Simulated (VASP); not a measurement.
AlAs (space group P6_3mc): computed properties

All values below come from PBEsol GGA, VASP's PBE PAW potentials (set 64) (plane waves; VASP 6.6.1).

- space group = P6_3mc (186)
- cell = a = 4.0096 Å, b = 4.0096 Å, c = 6.5850 Å, α = 90.00°, β = 90.00°, γ = 120.00°
- volume per atom = 22.92 Å³/atom
- band gap (over mesh and band path) = 1.62 eV
- smallest direct gap (over mesh and band path) = 1.70 eV
- band-edge character without spin-orbit coupling = indirect, Γ to L-M at 0.22
- band gap with spin-orbit coupling = 1.51 eV
- density = 3.69 g/cm³

```
AlAs
1.0
    4.00961     0.00000     0.00000
   -2.00480     3.47242     0.00000
    0.00000     0.00000     6.58500
Al As
2 2
Cartesian
  0.00000   2.31495   0.00429
  2.00481   1.15747   3.29679
  0.00000   2.31495   2.47166
  2.00481   1.15747   5.76416
```

The path is coarsely sampled, so an indirect gap can come out somewhat too large.

The structure comes from a computed database's AlAs entry (P6_3mc); how it stands against other phases isn't given here. It was relaxed first. Symmetry was kept, so distortions that lower it aren't found.
